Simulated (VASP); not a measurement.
Output of a VASP run:

**OSZICAR**
```
       N       E                     dE             d eps       ncg     rms          rms(c)
DAV:   1     0.919493084207E+02    0.91949E+02   -0.64242E+03   744   0.811E+02
DAV:   2    -0.105880256771E+01   -0.93008E+02   -0.90509E+02   852   0.255E+02
DAV:   3    -0.517241886135E+01   -0.41136E+01   -0.40899E+01   812   0.537E+01
DAV:   4    -0.521202183850E+01   -0.39603E-01   -0.39579E-01   842   0.532E+00
DAV:   5    -0.521264162568E+01   -0.61979E-03   -0.61977E-03   852   0.637E-01    0.131E+01
DAV:   6    -0.476490813695E+01    0.44773E+00   -0.77777E-01   960   0.153E+01    0.941E+00
DAV:   7    -0.476697451007E+01   -0.20664E-02   -0.34496E-01   742   0.453E+00    0.454E+00
DAV:   8    -0.476222189434E+01    0.47526E-02   -0.25410E-02   770   0.230E+00    0.170E+00
DAV:   9    -0.476230656823E+01   -0.84674E-04   -0.33934E-03   800   0.411E-01    0.210E-01
DAV:  10    -0.476211826495E+01    0.18830E-03   -0.14697E-03   880   0.651E-01    0.733E-02
DAV:  11    -0.476214296738E+01   -0.24702E-04   -0.20758E-04   748   0.169E-01    0.545E-02
DAV:  12    -0.476215187101E+01   -0.89036E-05   -0.24415E-05   824   0.476E-02    0.423E-02
DAV:  13    -0.476215721862E+01   -0.53476E-05   -0.13540E-05   738   0.322E-02    0.306E-02
DAV:  14    -0.476215705238E+01    0.16624E-06   -0.15088E-06   682   0.131E-02
   1 F= -.47621571E+01 E0= -.47621526E+01  d E =-.889882E-05  mag=     0.0000     0.0000     0.0000
```

OUTCAR:
```
------------------------ aborting loop because EDIFF is reached ----------------------------------------
  FORCE on cell =-STRESS in cart. coord.  units (eV):
  Direction    XX          YY          ZZ          XY          YZ          ZX
  --------------------------------------------------------------------------------------
  Total        1.1676495      1.1676495      1.1676495      0.0000000      0.0000000      0.0000000
  in kB       37.3779494     37.3779494     37.3779494      0.0000000      0.0000000      0.0000000
  external PRESSURE =      37.3779494 kB  Pullay stress =       0.0000000 kB
  volume of cell :       50.05
      direct lattice vectors                 reciprocal lattice vectors
     0.000000000  2.925000000  2.925000000    -0.170940171  0.170940171  0.170940171
     2.925000000  0.000000000  2.925000000     0.170940171 -0.170940171  0.170940171
     2.925000000  2.925000000  0.000000000     0.170940171  0.170940171 -0.170940171
  FREE ENERGIE OF THE ION-ELECTRON SYSTEM (eV)
  ---------------------------------------------------
  free  energy   TOTEN  =        -4.7621570524 eV

  energy  without entropy=       -4.7621481536  energy(sigma->0) =       -4.76215260

 total charge

# of ion       s       p       d       tot
------------------------------------------
    1        0.680   0.437   9.383  10.501
    2        1.342   2.329   0.000   3.671
--------------------------------------------------
tot          2.022   2.767   9.383  14.171

 magnetization (x)

# of ion       s       p       d       tot
------------------------------------------
    1        0.000  -0.000   0.000  -0.000
    2       -0.000  -0.000   0.000  -0.000
--------------------------------------------------
tot         -0.000  -0.000   0.000  -0.000

 magnetization (y)

# of ion       s       p       d       tot
------------------------------------------
    1        0.000   0.000   0.000   0.000
    2        0.000   0.000   0.000   0.000
--------------------------------------------------
tot          0.000   0.000   0.000   0.000

 magnetization (z)

# of ion       s       p       d       tot
------------------------------------------
    1       -0.000  -0.000   0.000  -0.000
    2       -0.000   0.000   0.000   0.000
--------------------------------------------------
tot         -0.000   0.000   0.000   0.000

 Ion:    1  E_soc:     -0.5720726

 Ion:    2  E_soc:     -0.0017776
```
(Selected blocks of OUTCAR.)

File POSCAR:
```
HgS
1
    0.0000000000     2.9250000000     2.9250000000
    2.9250000000     0.0000000000     2.9250000000
    2.9250000000     2.9250000000     0.0000000000
Hg S
1 1
Direct
  0.0000000000   0.0000000000   0.0000000000
  0.2500000000   0.2500000000   0.2500000000
```

**Question.** Write an INCAR and KPOINTS that could have produced this output.

**Answer.** This is not unique; one that fits is the input of the run itself, PBE GGA with spin-orbit coupling, plane waves, VASP's PBE PAW potentials (set 64).

File KPOINTS:
```
K-points
0
Gamma
  5 5 5
```

**INCAR**
```
MAGMOM=6*0.0
LSORBIT=.TRUE.
ALGO=Normal   # blocked Davidson
LCHARG=.FALSE.
LREAL=.FALSE.   # projection in real space or not
SIGMA=0.01
NELM=100
ISIF=2   # forces and stress, cell fixed
GGA_COMPAT=.FALSE.
GGA=PE
ENCUT=300   # plane-wave cut-off (eV)
LASPH=.TRUE.
LNONCOLLINEAR=.TRUE.
LWAVE=.FALSE.
LORBIT=11
LMAXMIX=6
SYSTEM=HgS
PREC=Accurate
ISMEAR=-1
EDIFF=1E-6   # SCF stop (eV)
```

POTCAR, in this order: Hg S (PBE.64 set). Program: vasp_ncl.

The structure is a typed HgS crystal (F-43m). The cell was not relaxed at this level. The run is one of a series of settings (GGA_COMPAT = .FALSE., LNONCOLLINEAR = .TRUE., LSORBIT = .TRUE., MAGMOM = 0.0 0.0 0.0 0.0 0.0 0.0, program vasp_ncl against the base run), some of them coarse on purpose.
